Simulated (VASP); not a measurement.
VASP runs on Sb (a7) share one base input (PBE GGA, plane waves, VASP's PBE PAW potentials (set 64)) and change the settings named in each case.

**KPOINTS**
```
Automatic mesh
0
Gamma
 9 9 9
```

### POSCAR
```
Sb
7.7967320
  0.5000000000  -0.2736694041   0.0000000000
  0.5000000000   0.2736694041   0.0000000000
  0.3517285191   0.0000000000   0.4598658771
Sb
2
Cartesian
  0.3156286092   0.0000000000   0.1073786823
  1.0456239099   0.0000000000   0.3524871948
```

INCAR:
```
SYSTEM=Sb
PREC=Accurate; ENCUT=400; LREAL=.FALSE.
LASPH=.TRUE.
EDIFF=1E-6; NELM=100; ALGO=Normal
LMAXMIX=4
ISMEAR=1; SIGMA=0.1
GGA=PE
ISIF=2
LWAVE=.FALSE.; LCHARG=.FALSE.
```

POTCAR, in this order: Sb (PBE.64 set). Program: vasp_std.

| change | E(σ→0) (eV/atom) | largest force (eV/Å) | −TS (eV) | irreducible k-points |
|---|---|---|---|---|
| base run | -4.1010 | 0.736 | -0.0001 | 205 |
| KPOINTS 4×4×4 Monkhorst-Pack mesh | -4.1220 | 0.404 | -0.0016 | 20 |
| KPOINTS 6×6×6 Monkhorst-Pack mesh | -4.1138 | 0.674 | -0.0004 | 63 |
| KPOINTS 9×9×9 Monkhorst-Pack mesh | -4.1010 | 0.736 | -0.0001 | 205 |
| KPOINTS 11×11×11 Monkhorst-Pack mesh | -4.0983 | 0.753 | 0.0002 | 366 |
 Unless said otherwise, spin-orbit coupling is left out, though it shifts the bands of the heavy elements here.

Left out are runs that ran out of time, are held back, or changed the cell or the kind of run, fixed moments of cells without a moment, rows past the twelfth, gaps on odd meshes, pressures of charged cells and columns that move by less than the noise.

The crystal is Sb in the A7 structure with a strained cell (edges of 4.444, 4.444 and 4.514 Å, where A7 has three equal ones) and one atom moved off its site, which lowers the symmetry from R-3m to C2/m. The large forces belong to this distorted structure, not to A7 Sb at equilibrium. The cell was not relaxed at this level.
